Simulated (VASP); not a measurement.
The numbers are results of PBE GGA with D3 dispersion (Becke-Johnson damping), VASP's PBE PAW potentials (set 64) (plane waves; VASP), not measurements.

VASP input:

**INCAR**
```
# general
SYSTEM  = O2
PREC    = Normal
ENCUT   = 450
LREAL   = Auto
LASPH   = T
SYMPREC = 1E-4

# electronic loop
EDIFF   = 1E-6
NELM    = 100
NELMIN  = 4
ALGO    = Normal

# smearing
ISMEAR  = 0
SIGMA   = 0.05

# functional
GGA     = PE
IVDW    = 12

# spin
ISPIN   = 2
MAGMOM  = 2*1.0000
NUPDOWN = 2

# output
LWAVE   = F
LCHARG  = F
LORBIT  = 11
LVHAR   = T
```

File POSCAR:
```
O2
1
   12.0000000000     0.0000000000     0.0000000000
    0.0000000000    12.5000000000     0.0000000000
    0.0000000000     0.0000000000    13.0000000000
O
2
Direct
  0.5000000000   0.5000000000   0.5474422616
  0.5000000000   0.5000000000   0.4525577384
```

### KPOINTS
```
Automatic mesh
0
gamma
1 1 1
0 0 0
```

POTCAR, in this order: O (PBE.64 set). Program: vasp_gam. Read from the step before: WAVECAR.

Output

**OUTCAR**
```
 ion  position               nearest neighbor table
   1  0.500  0.500  0.547-   2 1.23
   2  0.500  0.500  0.453-   1 1.23
  LATTYP: Found a simple orthorhombic cell.
 ALAT       =    12.0000000000
 B/A-ratio  =     1.0416666667
 C/A-ratio  =     1.0833333333
 Subroutine PRICEL returns:
 Original cell was already a primitive cell.
 Subroutine GETGRP returns: Found  8 space group operations
The static configuration has the point symmetry D_2h.
The dynamic configuration has the point symmetry D_2h.
The overall configuration has the point symmetry D_2h.
 Subroutine INISYM returns: Found  8 space group operations
 Subroutine IBZKPT returns following result:
 Found      1 irreducible k-points:

 Following reciprocal coordinates:
            Coordinates               Weight
  0.000000  0.000000  0.000000      1.000000
   k-points           NKPTS =      1   k-points in BZ     NKDIM =      1   number of bands    NBANDS=     11
   number of dos      NEDOS =    301   number of ions     NIONS =      2
   total plane-waves  NPLWV = 313600
   dimension x,y,z NGX =    64 NGY =   70 NGZ =   70
   dimension x,y,z NGXF=   128 NGYF=  140 NGZF=  140
   ions per type =               2
   PREC   = normal    normal or accurate (medium, high low for compatibility)
   ISTART =      1    job   : 0-new  1-cont  2-samecut
   ICHARG =      0    charge: 1-file 2-atom 10-const
   ISPIN  =      2    spin polarized calculation?
   LNONCOLLINEAR =      F non collinear calculations
   LSORBIT =      F    spin-orbit coupling
   INIWAV =      1    electr: 0-lowe 1-rand  2-diag
   ENCUT  =  450.0 eV  33.07 Ry    5.75 a.u.  20.76 21.62 22.49*2*pi/ulx,y,z
   NELM   =    100;   NELMIN=  4; NELMDL=  0     # of ELM steps
   EDIFF  = 0.1E-05   stopping-criterion for ELM
   LREAL  =      T    real-space projection
   NLSPLINE    = F    spline interpolate recip. space projectors
   LMAXMIX     =    2 max onsite mixed and CHGCAR
   VOSKOWN=      0    Vosko Wilk Nusair interpolation
   EDIFFG = 0.1E-04   stopping-criterion for IOM
   NSW    =      0    number of steps for IOM
   NBLOCK =      1;   KBLOCK =      1    inner block; outer block
   IBRION =     -1    ionic relax: 0-MD 1-quasi-New 2-CG
   NFREE  =      0    steps in history (QN), initial steepest desc. (CG)
   ISIF   =      2    stress and relaxation
   ISYM   =      2    0-nonsym 1-usesym 2-fastsym
   TEIN   =    0.0    initial temperature
   TEBEG  =    0.0;   TEEND  =   0.0 temperature during run
   SMASS  =  -3.00    Nose mass-parameter (am)
   PSTRESS=    0.0 pullay stress
   NELECT =      12.0000    total number of electrons
   EFERMI =   0.00;   METHOD = LEGACY
   ISMEAR =     0;   SIGMA  =   0.05  broadening in eV -4-tet -1-fermi 0-gaus
   IALGO  =     38    algorithm
   LDIAG  =      T    sub-space diagonalisation (order eigenvalues)
   IMIX   =      4    mixing-type and parameters
     AMIX     =   0.40;   BMIX     =  1.00
     AMIX_MAG =   1.60;   BMIX_MAG =  1.00
     AMIN     =   0.10
   GGA     = PE    functional components
   VOSKOWN =     0    Vosko Wilk Nusair interpolation
   LHFCALC =     F    Hartree Fock is set to
   LHFONE  =     F    Hartree Fock one center treatment
   AEXX    =    0.0000 exact exchange contribution
   IVDW    =    12    specifies the selected vdW correction
   LEPSILON=     F    determine dielectric tensor
   LRPA    =     F    only Hartree local field effects (RPA)
  energy-cutoff  :      450.00
  volume of cell :     1950.00
      direct lattice vectors                 reciprocal lattice vectors
    12.000000000  0.000000000  0.000000000     0.083333333  0.000000000  0.000000000
     0.000000000 12.500000000  0.000000000     0.000000000  0.080000000  0.000000000
     0.000000000  0.000000000 13.000000000     0.000000000  0.000000000  0.076923077
 k-point     1 :   0.0000 0.0000 0.0000  plane waves:   21118
...
```

OSZICAR:
```
       N       E                     dE             d eps       ncg     rms          rms(c)
DAV:   1    -0.988076790028E+01   -0.98808E+01   -0.12851E-07    53   0.174E-03    0.236E-05
DAV:   2    -0.988076789835E+01    0.19289E-08   -0.80430E-10    44   0.219E-04    0.132E-05
DAV:   3    -0.988076789635E+01    0.19947E-08    0.10157E-09    50   0.613E-05    0.626E-06
DAV:   4    -0.988076789500E+01    0.13508E-08    0.11151E-09    34   0.263E-05
   1 F= -.98880714E+01 E0= -.98880714E+01  d E =-.538566E-12  mag=     2.0000
```

### OUTCAR
```
------------------------ aborting loop because EDIFF is reached ----------------------------------------
 Edisp (eV)   -0.00730
  FORCE on cell =-STRESS in cart. coord.  units (eV):
  Direction    XX          YY          ZZ          XY          YZ          ZX
  --------------------------------------------------------------------------------------
  Total      -0.46111    -0.47728    -0.31977    -0.00000     0.00000     0.00000
  in kB      -0.37886    -0.39215    -0.26273    -0.00000     0.00000     0.00000
  external pressure =       -0.34 kB  Pullay stress =        0.00 kB
  volume of cell :     1950.00
      direct lattice vectors                 reciprocal lattice vectors
    12.000000000  0.000000000  0.000000000     0.083333333  0.000000000  0.000000000
     0.000000000 12.500000000  0.000000000     0.000000000  0.080000000  0.000000000
     0.000000000  0.000000000 13.000000000     0.000000000  0.000000000  0.076923077
 POSITION                                       TOTAL-FORCE (eV/Angst)
 -----------------------------------------------------------------------------------
      6.00000      6.25000      7.11675         0.000000      0.000000      0.016497
      6.00000      6.25000      5.88325         0.000000      0.000000     -0.016497
 -----------------------------------------------------------------------------------
    total drift:                                0.000000      0.000000      0.000000
  FREE ENERGIE OF THE ION-ELECTRON SYSTEM (eV)
  ---------------------------------------------------
  free  energy   TOTEN  =        -9.8880714437 eV

  energy  without entropy=       -9.8880714437  energy(sigma->0) =       -9.88807144

 total charge

# of ion       s       p       d       tot
------------------------------------------
    1        1.622   3.278   0.000   4.900
    2        1.622   3.278   0.000   4.900
--------------------------------------------------
tot          3.243   6.556   0.000   9.799

 magnetization (x)

# of ion       s       p       d       tot
------------------------------------------
    1        0.010   0.802   0.000   0.812
    2        0.010   0.802   0.000   0.812
--------------------------------------------------
tot          0.020   1.604   0.000   1.625
```
(Selected blocks of OUTCAR.)

At this cut-off the stress carries a Pulay error, which pulls relaxed volumes low.

The cell is a molecule in a box.
